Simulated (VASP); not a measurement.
Consider the following.

```xyz
3
Lattice="2.1651 -3.7501 -0.0188 2.1651 3.7501 0.0188 0.0000 0.0370 7.4082" Properties=species:S:1:pos:R:3 pbc="T T T"
Cd     0.0000     0.0370     7.4082
I      2.1651     1.2458     1.7268
I      2.1651    -1.2088     5.6813
```

Level of theory: PBE GGA, VASP's PBE PAW potentials (set 64) (plane waves; VASP 6.6.1). Numerical set-up: 480 eV cut-off, 6×6×4 Γ-centred mesh, Gaussian smearing of 0.050 eV, potentials Cd I.

Without a dispersion term in the relaxation, distances and binding between the weakly bound layers, chains or molecules are unreliable, and so is what depends on them.

Estimate the energy per atom (σ→0).

```json
{
 "energy per atom (σ→0)": "-1.849 eV/atom"
}
```

Only differences to runs with the same potentials and settings are physical.

The compound is CdI2 in the 1T layered structure. This cell was strained or had an atom moved on purpose. Symmetry was kept, so distortions that lower it aren't found.
